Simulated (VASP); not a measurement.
Given:

```yaml
crystal:
  lattice:
    - [0.00000, 2.98500, 2.98500]
    - [2.98500, 0.00000, 2.98500]
    - [2.98500, 2.98500, 0.00000]
  atoms:
    - { symbol: Eu, position: [0.01076, 0.98702, 0.98850], spin: 7.0 }
    - { symbol: S, position: [0.48924, 0.51298, 0.51150] }
```

Calculation: PBEsol GGA, VASP's PBE PAW potentials (set 64) (plane waves; VASP). Run with 300 eV cut-off, 4×4×4 Γ-centred mesh, Fermi-Dirac smearing of 0.020 eV, potentials Eu S.

At this cut-off the stress carries a Pulay error, which pulls relaxed volumes low. The moments were started parallel, and other spin orders were not tried in this run.

**Question.** Give the stress tensor in GPa (positive for a compressed cell).

**Answer.** 
```
-6.68   0.00  -0.01
 0.00  -7.89   0.00
-0.01   0.00  -7.88
```
The pressure is its mean diagonal, -7.48 GPa.

The structure is a typed EuS crystal. The cell was not relaxed at this level, atoms are displaced from their ideal sites. The k-mesh is coarse (spacing up to 0.46 per Å, 2π included), so the numbers may not be converged in it.
